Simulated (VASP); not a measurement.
All values below come from PBEsol GGA, VASP's PBE PAW potentials (set 64) (plane waves; VASP).

VASP ran on this input.

INCAR:
```
! general
SYSTEM =MnSi
PREC   =Accurate
ENCUT  =500
LREAL  =.FALSE.
LASPH  =.TRUE.

! electronic loop
EDIFF  =1E-6
NELM   =100
ALGO   =Normal
LMAXMIX=4

! smearing
ISMEAR =1
SIGMA  =0.1

! functional
GGA    =PS

! spin
ISPIN  =2
MAGMOM =4*0.9 4*-0.0

! ions
IBRION =2
NSW    =40
ISIF   =3
EDIFFG =-0.02
PSTRESS=300

! output
LWAVE  =.FALSE.
LCHARG =.FALSE.
LORBIT =10
```

POSCAR:
```
MnSi
1
    4.3106861975     0.0000000000     0.0000000000
   -0.0000000000     4.3106861975     0.0000000000
    0.0000000000    -0.0000000000     4.3106861975
Mn Si
4 4
Direct
  0.8599898473   0.6400101527   0.3599898473
  0.3599898473   0.8599898473   0.6400101527
  0.1400101527   0.1400101527   0.1400101527
  0.6400101527   0.3599898473   0.8599898473
  0.1535995009   0.3464004991   0.6535995009
  0.6535995009   0.1535995009   0.3464004991
  0.8464004991   0.8464004991   0.8464004991
  0.3464004991   0.6535995009   0.1535995009
```

File KPOINTS:
```
Automatic
0
Gamma
  7 7 7
0 0 0
```

POTCAR, in this order: Mn_pv Si (PBE.64 set). Program: vasp_std.

The moments were started parallel, and other spin orders were not tried in this run.

**Question.** Predict the energy per atom (σ→0), cell moment, band gap (on the k-mesh).

**Answer.** 
- energy per atom (σ→0) = -8.187 eV/atom
- cell moment = 2.02 μB
- band gap (on the k-mesh) = none (metal, semimetal or under 0.01 eV)

File OSZICAR:
```
...
DAV:   8    -0.655489790178E+02    0.17824E+00   -0.28483E+00  4262   0.971E+00    0.259E+00
DAV:   9    -0.655023119604E+02    0.46667E-01   -0.22435E-01  4970   0.321E+00    0.102E+00
DAV:  10    -0.654994773746E+02    0.28346E-02   -0.68070E-03  4424   0.662E-01    0.557E-01
DAV:  11    -0.654977205606E+02    0.17568E-02   -0.25366E-03  4668   0.268E-01    0.125E-01
DAV:  12    -0.654977269487E+02   -0.63881E-05   -0.15374E-04  4678   0.840E-02    0.643E-02
DAV:  13    -0.654977308979E+02   -0.39492E-05   -0.14734E-05  4524   0.343E-02    0.251E-02
DAV:  14    -0.654977306210E+02    0.27693E-06   -0.15893E-06  2456   0.101E-02
   1 F= -.50499159E+02 E0= -.50500256E+02  d E =-.504992E+02  mag=     2.0232
```

The compound is MnSi in the B20 structure. It was relaxed first under an external pressure of 30 GPa. F and E0 in the last line of OSZICAR include the pressure–volume term; the energy per atom in the answer doesn't.
